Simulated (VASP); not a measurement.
Here is the system:

```xyz
2
Lattice="0.0000 3.2092 3.2092 3.2092 0.0000 3.2092 3.2092 3.2092 0.0000" Properties=species:S:1:pos:R:3 pbc="T T T"
Sn     0.0000     0.0000     0.0000
Sn     1.6046     1.6046     1.6046
```

All values below come from PBE GGA, VASP's PBE PAW potentials (set 64) (plane waves; VASP). Run with 500 eV cut-off, 10×10×10 Γ-centred mesh, first-order Methfessel-Paxton smearing of 0.10 eV, potentials Sn_d.

Energy and stress use the plane-wave basis of the starting cell, which is already compressed, to about 5 GPa.

The ions, cell shape and volume at an external pressure of 10.0 GPa are relaxed. Give the cell that the relaxation ends in.

```xyz
2
Lattice="0.0000 3.1334 3.1334 3.1334 0.0000 3.1334 3.1334 3.1334 0.0000" Properties=species:S:1:pos:R:3 pbc="T T T"
Sn     0.0000     0.0000     0.0000
Sn     1.5667     1.5667     1.5667
```
Space group Fd-3m (227), at a tolerance of 0.03 Å.

How do energy and volume change from the first to the last step?

The energy (σ→0) changes by +104.1 meV/atom and the volume by -6.9 %, in 3 ionic steps.

The compound is Sn in the diamond structure, grey tin, stable below 13 °C at ambient pressure. This run relaxes it under an external pressure of 10 GPa, where real tin takes a denser structure, so the cell is a hypothetical one. Symmetry was kept, so distortions that lower it aren't found.
